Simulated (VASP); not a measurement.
```xyz
3
Lattice="0.0000 2.1799 2.1799 2.1799 0.0000 2.1799 2.1799 2.1799 0.0000" Properties=species:S:1:pos:R:3 pbc="T T T"
Be     1.0900     1.0900     1.0900
Be     3.2699     3.2699     3.2699
C      2.1799     4.3598     2.1799
```

These are PBEsol GGA, VASP's PBE PAW potentials (set 64) (plane waves; VASP) values and carry that method's errors. Settings: 520 eV cut-off, 9×9×9 Γ-centred mesh, Gaussian smearing of 0.050 eV, potentials Be C.

**Question.** Give the stress tensor in GPa (positive for a compressed cell).

**Answer.** 
```
-5.95   0.00   0.00
 0.00  -5.95   0.00
 0.00   0.00  -5.95
```
The pressure is its mean diagonal, -5.95 GPa.

The compound is Be2C in the antifluorite structure. This cell is one point of a volume scan, at 1.03 of the reference volume.
